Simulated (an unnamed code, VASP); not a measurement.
# TiBi3C in two plane-wave programs, part 2 of 2

One calculation is typed for both programs; each brings its own data sets. How far apart do they land? The cell is taken from a series of runs on this material, whose earlier steps may have relaxed, scaled, displaced or heated it; both programs get it as it stands.

VASP 6.6.1 and the unnamed code.

So far: Starting point; the unnamed code: relaxation of cell and atoms, PBEsol.

## (3) VASP: relaxation of cell and atoms, PBEsol

Level of this step: VASP Kohn-Sham DFT of a periodic cell, PBEsol, VASP PAW PBE potentials, recommended; plane waves and PAW (Bi_d, Ti_sv, C) (VASP).

The same cell, functional, mesh and smearing now go to VASP, with its own data sets.

Lines of VASP's logs that name or quote its potential files are left out.

The input, INCAR:

```
PREC     = Accurate       # precision mode
ENCUT    = 600            # plane-wave cutoff, eV
EDIFF    = 1E-6           # SCF threshold, eV
ISMEAR   = -1             # smearing method
SIGMA    = 0.05           # smearing width, eV
LREAL    = False          # projectors in reciprocal space
LASPH    = True           # aspherical terms in the spheres
NELM     = 80             # most SCF steps
ALGO     = Normal         # electronic algorithm
ISIF     = 3              # what is computed and relaxed
LWAVE    = False          # write WAVECAR
LCHARG   = False          # write CHGCAR
GGA      = PS             # functional
IBRION   = 2              # ionic algorithm
NSW      = 90             # ionic steps
EDIFFG   = -0.015         # ionic threshold
```

The input, POSCAR:

```
TiBi3C
1.0
    4.7980000000      0.0000000000      0.0000000000
    0.0000000000      4.7980000000      0.0000000000
    0.0000000000      0.0000000000      4.7980000000
Bi Ti C
3 1 1
Direct
    0.5000000000      0.0000000000      0.5000000000
    0.0000000000      0.5000000000      0.5000000000
    0.5000000000      0.5000000000      0.0000000000
    0.0000000000      0.0000000000      0.0000000000
    0.5000000000      0.5000000000      0.5000000000
```

The input, KPOINTS:

```
regular mesh
0
Gamma
  6 6 6
```

Potentials, in the order of the species: Bi_d, Ti_sv and C (PBE family, release 64).

Run with:

```bash
> mpirun -np 1 vasp_std > vasp.out
```

Numbers of over 12 decimals in the logs are rounded to 6 here.

The log of the run:

```text
[banner, memory and clock lines left out]
POSCAR found type information on POSCAR BiTiC
 POSCAR found :  3 types and       5 ions
|                                                                             |
|                                                                             |
|     You enforced a specific xc type in the INCAR file but a different       |
|     [... a line on the potential file left out ...]
|     I HOPE YOU KNOW WHAT YOU ARE DOING!                                     |
|                                                                             |

 LDA part: xc-table for (Slater+PW92), standard interpolation
 POSCAR, INCAR and KPOINTS ok, starting setup
 FFT: planning ... GRIDC
 FFT: planning ... GRID_SOFT
 FFT: planning ... GRID
 WAVECAR not read
 entering main loop
N       E                     dE             d eps       ncg     rms          rms(c)
DAV:   1     0.784348916890E+03    0.78435E+03   -0.33895E+04  1444   0.235E+03
DAV:   2     0.700669423196E+02   -0.71428E+03   -0.70366E+03  1440   0.628E+02
DAV:   3    -0.254484215276E+02   -0.95515E+02   -0.91910E+02  1940   0.225E+02
DAV:   4    -0.316234702910E+02   -0.61750E+01   -0.60856E+01  1908   0.529E+01
DAV:   5    -0.320003258675E+02   -0.37686E+00   -0.37582E+00  2256   0.113E+01    0.141E+01
DAV:   6    -0.407383792284E+02   -0.87381E+01   -0.14038E+02  1760   0.336E+01    0.381E+01
DAV:   7    -0.273462676284E+02    0.13392E+02   -0.15556E+02  1968   0.414E+01    0.845E+00
DAV:   8    -0.265425070216E+02    0.80376E+00   -0.61377E+00  1696   0.892E+00    0.640E+00
DAV:   9    -0.257479351637E+02    0.79457E+00   -0.43320E+00  1884   0.707E+00    0.201E+00
DAV:  10    -0.257424739762E+02    0.54612E-02   -0.25230E-01  1916   0.183E+00    0.147E+00
DAV:  11    -0.257344457124E+02    0.80283E-02   -0.30705E-02  1776   0.895E-01    0.905E-01
DAV:  12    -0.257298007087E+02    0.46450E-02   -0.58476E-02  1748   0.985E-01    0.415E-01
DAV:  13    -0.257279710420E+02    0.18297E-02   -0.10108E-02  1864   0.483E-01    0.115E-01
DAV:  14    -0.257278941205E+02    0.76921E-04   -0.15823E-03  1696   0.235E-01    0.570E-02
DAV:  15    -0.257278603343E+02    0.33786E-04   -0.34277E-04  1828   0.944E-02    0.309E-02
DAV:  16    -0.257278475080E+02    0.12826E-04   -0.33192E-05  1732   0.273E-02    0.118E-02
DAV:  17    -0.257278454835E+02    0.20246E-05   -0.14141E-05  1576   0.152E-02    0.505E-03
DAV:  18    -0.257278451452E+02    0.33822E-06   -0.96403E-07  1108   0.512E-03
   1 F= -.25727845E+02 E0= -.25710789E+02  d E =-.257278E+02
       N       E                     dE             d eps       ncg     rms          rms(c)
DAV:   1    -0.288448519763E+02   -0.31170E+01   -0.72038E+01  1712   0.107E+02    0.143E+01
DAV:   2    -0.339100828989E+02   -0.50652E+01   -0.67425E+01  1832   0.464E+01    0.131E+01
DAV:   3    -0.267660655913E+02    0.71440E+01   -0.97652E+00  1800   0.167E+01    0.627E+00
DAV:   4    -0.259579627307E+02    0.80810E+00   -0.61261E+00  1916   0.110E+01    0.454E+00
DAV:   5    -0.257423306216E+02    0.21563E+00   -0.12967E+00  1996   0.831E+00    0.476E-01
DAV:   6    -0.257472173178E+02   -0.48867E-02   -0.11826E-01  1988   0.170E+00    0.552E-01
DAV:   7    -0.257462343145E+02    0.98300E-03   -0.79425E-03  1988   0.445E-01    0.358E-01
DAV:   8    -0.257472749944E+02   -0.10407E-02   -0.58151E-03  1836   0.320E-01    0.784E-02
DAV:   9    -0.257478457079E+02   -0.57071E-03   -0.32903E-03  1992   0.267E-01    0.183E-01
DAV:  10    -0.257475536073E+02    0.29210E-03   -0.38552E-03  1824   0.247E-01    0.106E-01
DAV:  11    -0.257474709818E+02    0.82626E-04   -0.17443E-04  1792   0.621E-02    0.778E-02
DAV:  12    -0.257474106165E+02    0.60365E-04   -0.92148E-05  1816   0.348E-02    0.348E-02
DAV:  13    -0.257473920457E+02    0.18571E-04   -0.85677E-05  1720   0.333E-02    0.802E-03
DAV:  14    -0.257473917129E+02    0.33272E-06   -0.38164E-06  1208   0.822E-03
   2 F= -.25747392E+02 E0= -.25728359E+02  d E =-.195466E-01
       N       E                     dE             d eps       ncg     rms          rms(c)
DAV:   1    -0.262278112697E+02   -0.48042E+00   -0.11097E+01  1684   0.388E+01    0.461E+00
DAV:   2    -0.265351696782E+02   -0.30736E+00   -0.45159E+00  1664   0.141E+01    0.777E+00
DAV:   3    -0.258250377628E+02    0.71013E+00   -0.31032E+00  1800   0.743E+00    0.202E+00
DAV:   4    -0.257610596090E+02    0.63978E-01   -0.34181E-01  1920   0.548E+00    0.348E-01
DAV:   5    -0.257614404232E+02   -0.38081E-03   -0.27329E-02  2008   0.724E-01    0.125E-01
DAV:   6    -0.257620901655E+02   -0.64974E-03   -0.20647E-03  2012   0.187E-01    0.158E-01
DAV:   7    -0.257623843202E+02   -0.29415E-03   -0.29318E-04  1960   0.628E-02    0.133E-01
DAV:   8    -0.257628424034E+02   -0.45808E-03   -0.14052E-03  1936   0.201E-01    0.200E-02
DAV:   9    -0.257628541582E+02   -0.11755E-04   -0.19618E-04  1964   0.705E-02    0.162E-02
DAV:  10    -0.257628552390E+02   -0.10808E-05   -0.66098E-06  1608   0.136E-02    0.995E-03
DAV:  11    -0.257628574758E+02   -0.22368E-05   -0.24107E-06  1320   0.104E-02    0.181E-03
DAV:  12    -0.257628575420E+02   -0.66161E-07   -0.18469E-07   820   0.379E-03
   3 F= -.25762858E+02 E0= -.25744669E+02  d E =-.350124E-01
[... lines that VASP prints between these steps are left out, but for these:]
 reached required accuracy - stopping structural energy minimisation
```

Parts of OUTCAR (step 3):

```text
 ion  position               nearest neighbor table
   1  0.500  0.000  0.500-   5 2.40   5 2.40   4 3.39   2 3.39   3 3.39   4 3.39   2 3.39   3 3.39
                             3 3.39   3 3.39   2 3.39   4 3.39   4 3.39   2 3.39
   2  0.000  0.500  0.500-   5 2.40   5 2.40   4 3.39   1 3.39   3 3.39   4 3.39   1 3.39   4 3.39
                             4 3.39   1 3.39   3 3.39   3 3.39   3 3.39   1 3.39
   3  0.500  0.500  0.000-   5 2.40   5 2.40   4 3.39   1 3.39   1 3.39   2 3.39   2 3.39   1 3.39
                             4 3.39   1 3.39   2 3.39   4 3.39   2 3.39   4 3.39
   4  0.000  0.000  0.000-   1 3.39   2 3.39   3 3.39   1 3.39   2 3.39   2 3.39   3 3.39   2 3.39
                             1 3.39   3 3.39   1 3.39   3 3.39
   5  0.500  0.500  0.500-   1 2.40   2 2.40   3 2.40   3 2.40   1 2.40   2 2.40

----------------------------------------------------------------------------------------

  volume of cell :     110.4538

  direct lattice vectors                    reciprocal lattice vectors
     4.798000000  0.000000000  0.000000000     0.208420175  0.000000000  0.000000000
     0.000000000  4.798000000  0.000000000     0.000000000  0.208420175  0.000000000
     0.000000000  0.000000000  4.798000000     0.000000000  0.000000000  0.208420175

 Following reciprocal coordinates:
            Coordinates               Weight
  0.000000  0.000000  0.000000      1.000000
  0.166667  0.000000  0.000000      6.000000
  0.333333  0.000000  0.000000      6.000000
  0.500000  0.000000  0.000000      3.000000
  0.166667  0.166667  0.000000     12.000000
  0.333333  0.166667  0.000000     24.000000
  0.500000  0.166667  0.000000     12.000000
  0.333333  0.333333  0.000000     12.000000
  0.500000  0.333333  0.000000     12.000000
  0.500000  0.500000  0.000000      3.000000
[...]
6     -14.5407      2.00000
      7     -14.5262      2.00000
      8     -14.5029      2.00000
      9     -14.4919      2.00000
     10     -14.4812      2.00000
     11     -14.4684      2.00000
     12     -14.4456      2.00000
     13     -14.4337      2.00000
     14     -14.4175      2.00000
     15     -14.4121      2.00000
     16     -14.3989      2.00000
     17     -14.3881      2.00000
     18     -14.3659      2.00000
     19     -14.3473      2.00000
     20      -4.9828      2.00000
     21      -3.2056      2.00000
     22      -2.5683      2.00000
     23      -0.5870      2.00000
     24       3.6449      2.00000
     25       4.5354      2.00000
     26       5.0606      2.00000
     27       5.5262      2.00000
     28       6.8804      2.00000
     29       7.8481      1.99838
     30       7.9694      1.98178
     31       8.3826      0.05456
     32       8.6714      0.00017
     33       8.9655      0.00000
     34       8.9738      0.00000
     35       9.8399      0.00000
     36      10.7165      0.00000

 k-point    16 :       0.5000    0.5000    0.1667
  band No.  band energies     occupation
      1     -49.2973      2.00000
      2     -25.6410      2.00000
      3     -25.6410      2.00000
      4     -25.6403      2.00000
      5     -14.5504      2.00000
      6     -14.5504      2.00000
      7     -14.5376      2.00000
      8     -14.4912      2.00000
      9     -14.4912      2.00000
     10     -14.4729      2.00000
     11     -14.4673      2.00000
     12     -14.4623      2.00000
     13     -14.4328      2.00000
     14     -14.4328      2.00000
     15     -14.4172      2.00000
     16     -14.3958      2.00000
     17     -14.3753      2.00000
     18     -14.3575      2.00000
     19     -14.3575      2.00000
     20      -4.6608      2.00000
     21      -3.1263      2.00000
     22      -3.1263      2.00000
     23      -0.6367      2.00000
     24       3.2347      2.00000
     25       4.7650      2.00000
     26       5.1628      2.00000
     27       5.1628      2.00000
     28       8.0350      1.93401
     29       8.0350      1.93401
     30       8.5136      0.00407
     31       8.5746      0.00120
     32       8.5976      0.00076
     33       8.7859      0.00002
     34       8.7859      0.00002
     35       9.8837      0.00000
     36      10.5771      0.00000

 k-point    17 :       0.3333    0.3333    0.3333
  band No.  band energies     occupation
      1     -49.2973      2.00000
      2     -25.6408      2.00000
      3     -25.6407      2.00000
      4     -25.6407      2.00000
      5     -14.5915      2.00000
      6     -14.5382      2.00000
      7     -14.5382      2.00000
      8     -14.5030      2.00000
      9     -14.5030      2.00000
     10     -14.4841      2.00000
     11     -14.4702      2.00000
     12     -14.4655      2.00000
     13     -14.4159      2.00000
     14     -14.4159      2.00000
     15     -14.4029      2.00000
     16     -14.4029      2.00000
     17     -14.3668      2.00000
     18     -14.3668      2.00000
     19     -14.3266      2.00000
     20      -4.8767      2.00000
     21      -2.6976      2.00000
     22      -2.6976      2.00000
     23      -1.5420      2.00000
     24       4.0793      2.00000
     25       4.4406      2.00000
     26       4.4406      2.00000
     27       6.8613      2.00000
     28       6.9067      2.00000
     29       6.9067      2.00000
     30       8.3492      0.10360
     31       8.3492      0.10359
     32       8.7141      0.00007
     33       8.7207      0.00006
     34       8.7207      0.00006
     35       9.7162      0.00000
     36      11.2126      0.00000

 k-point    18 :       0.5000    0.3333    0.3333
  band No.  band energies     occupation
      1     -49.2973      2.00000
      2     -25.6410      2.00000
      3     -25.6408      2.00000
      4     -25.6407      2.00000
      5     -14.5765      2.00000
      6     -14.5548      2.00000
      7     -14.5375      2.00000
      8     -14.5144      2.00000
      9     -14.5064      2.00000
     10     -14.4833      2.00000
     11     -14.4806      2.00000
     12     -14.4546      2.00000
     13     -14.4243      2.00000
     14     -14.4101      2.00000
     15     -14.4045      2.00000
     16     -14.3988      2.00000
     17     -14.3631      2.00000
     18     -14.3465      2.00000
     19     -14.3336      2.00000
     20      -4.5572      2.00000
     21      -3.0776      2.00000
     22      -2.6379      2.00000
     23      -1.7395      2.00000
     24       3.8265      2.00000
     25       4.0731      2.00000
     26       4.4596      2.00000
     27       6.9699      2.00000
     28       6.9962      2.00000
     29       8.2214      0.82643
     30       8.3945      0.04320
     31       8.5381      0.00250
     32       8.7035      0.00009
     33       8.9771      0.00000
     34       8.9897      0.00000
     35       9.1297      0.00000
     36      10.8027      0.00000

------------------------ aborting loop because EDIFF is reached ----------------------------------------

  FORCE on cell =-STRESS in cart. coord.  units (eV):
  Direction    XX          YY          ZZ          XY          YZ          ZX
  --------------------------------------------------------------------------------------
  augment   463.99975   463.99975   463.99975     0.00000     0.00000     0.00000
  -------------------------------------------------------------------------------------
  Total        0.0006648      0.0006648      0.0006648     -0.0000000      0.0000000     -0.0000000
  in kB        0.0093125      0.0093125      0.0093125     -0.0000000      0.0000000     -0.0000000
  external PRESSURE =       0.0093125 kB  Pullay stress =       0.0000000 kB

 VOLUME and BASIS-vectors are now :
 -----------------------------------------------------------------------------
  energy-cutoff  :      600.00
  volume of cell :      114.37
      direct lattice vectors                 reciprocal lattice vectors
     4.854069526  0.000000000 -0.000000000     0.206012706 -0.000000000 -0.000000000
     0.000000000  4.854069526 -0.000000000    -0.000000000  0.206012706 -0.000000000
     0.000000000  0.000000000  4.854069526     0.000000000  0.000000000  0.206012706

 POSITION                                       TOTAL-FORCE (eV/Angst)
 -----------------------------------------------------------------------------------
      2.42703      0.00000      2.42703        -0.000000     -0.000000      0.000000
      0.00000      2.42703      2.42703        -0.000000     -0.000000      0.000000
      2.42703      2.42703     -0.00000         0.000000      0.000000      0.000000
      0.00000      0.00000      0.00000         0.000000      0.000000      0.000000
      2.42703      2.42703      2.42703         0.000000      0.000000      0.000000
 -----------------------------------------------------------------------------------
    total drift:                               -0.000000     -0.000000     -0.000000

  FREE ENERGIE OF THE ION-ELECTRON SYSTEM (eV)
  ---------------------------------------------------
  free  energy   TOTEN  =       -25.7628575420 eV

  energy  without entropy=      -25.7264798163  energy(sigma->0) =      -25.74466868

 reached required accuracy - stopping structural energy minimisation

[... 2 further parts left out ...]
```

CONTCAR:

```
TiBi3C
   1.00000000000000
     4.8540695264036566    0.0000000000000000   -0.0000000000000000
     0.0000000000000000    4.8540695264036566   -0.0000000000000000
     0.0000000000000000    0.0000000000000000    4.8540695264036566
  Bi              Ti              C
     3     1     1
Direct
     0.5000000000000000    0.0000000000000000    0.5000000000000000
     0.0000000000000000    0.5000000000000000    0.5000000000000000
     0.5000000000000000    0.5000000000000000    0.0000000000000000
     0.0000000000000000    0.0000000000000000    0.0000000000000000
     0.5000000000000000    0.5000000000000000    0.5000000000000000
```

## (4) Differences

Known differences besides the potentials themselves: the cutoff is 420 eV in the unnamed code and 600 eV in VASP; the unnamed code makes its cores anew for this functional, VASP keeps those of its PBE data sets; the unnamed code adds a Pulay correction to the stress that steers its cell, VASP none. Total energies have different zeros and are not compared.

Compared:

```tsv
quantity	unnamed code	VASP	difference
volume (Å³)	114.34	114.37	-0.03 %
edge a after relaxation, in the typed setting (Å)	4.854	4.854	-0.01 %
```

## (5) Summary of results

| Quantity | Value |
| --- | --- |
| difference in volume (relaxation of cell and atoms, PBEsol) | -0.031 % |

**Reading.** The difference in volume is -0.031 % (relaxation of cell and atoms, PBEsol), within the 1.2 % picked in this series as the mark of a large difference, as far as the stopping tolerances let one tell. Such differences can come from data sets, numerical settings and the points named under the comparisons, not from the functional's error against experiment.

[Lines on the potential files, build, host, timing and source positions are cut from VASP's logs without a mark.]

[Logs are printed without paths, hosts, clocks, repeated set-up lines and the standing remarks that a program may print on its own settings, such as how far it seeks lower states.]

[Hosts, paths, dates, database ids (printed as entryN), source tags and the programs' standing remarks are cut or masked in the printed files.]

[VASP runs that did not converge can be left out without a line of their own.]
